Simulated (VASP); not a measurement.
Data:

```
CELL_PARAMETERS angstrom
      0.00000     3.00571     3.00571
      3.00571     0.00000     3.00571
      3.00571     3.00571     0.00000
ATOMIC_POSITIONS crystal
  Cd 0.00000 0.00000 0.00000
  Se 0.25000 0.25000 0.25000
```

The numbers are results of LDA (Ceperley-Alder, Perdew-Zunger), VASP's LDA PAW potentials (set 64) (plane waves; VASP), not measurements. Run with 480 eV cut-off, 10×10×10 Γ-centred mesh, Gaussian smearing of 0.050 eV, potentials Cd Se.

Stress in GPa, positive for a compressed cell; the cube axes lie along x, y and z, and the ions stay on their sites.

```json
[
 {"strain": "none", "σxx": "0.35", "σyy": "0.35", "σzz": "0.35"},
 {"strain": "εzz = +0.5 %", "σxx": "0.09", "σyy": "0.09", "σzz": "-0.01"},
 {"strain": "εzz = -0.5 %", "σxx": "0.62", "σyy": "0.62", "σzz": "0.71"},
 {"strain": "εzz = +1.0 %", "σxx": "-0.17", "σyy": "-0.17", "σzz": "-0.36"},
 {"strain": "εzz = -1.0 %", "σxx": "0.90", "σyy": "0.90", "σzz": "1.08"},
 {"strain": "εzz = +1.5 %", "σxx": "-0.42", "σyy": "-0.42", "σzz": "-0.71"},
 {"strain": "εzz = -1.5 %", "σxx": "1.19", "σyy": "1.19", "σzz": "1.44"},
 {"strain": "εzz = +2.0 %", "σxx": "-0.65", "σyy": "-0.65", "σzz": "-1.05"},
 {"strain": "εzz = -2.0 %", "σxx": "1.49", "σyy": "1.49", "σzz": "1.81"}
]
```

Problem. Fit C11 and C12 to these rows, and predict the stress for εzz = +3.0 %.

Solution. Least squares on Δσ_i = −C11 ε_i − C12 (ε_j + ε_k) over all components shown gives C11 = 72 GPa and C12 = 54 GPa, and so σxx, σyy, σzz = -1.26, -1.26, -1.80 GPa. The run gave -1.11, -1.11, -1.73 GPa; the difference holds the non-linear terms and numerical noise.

Left out are shears, moved atoms, failed runs and, from the fit, strains over 2.5 %.

The compound is CdSe in the zinc blende structure, whereas wurtzite is the usual form.
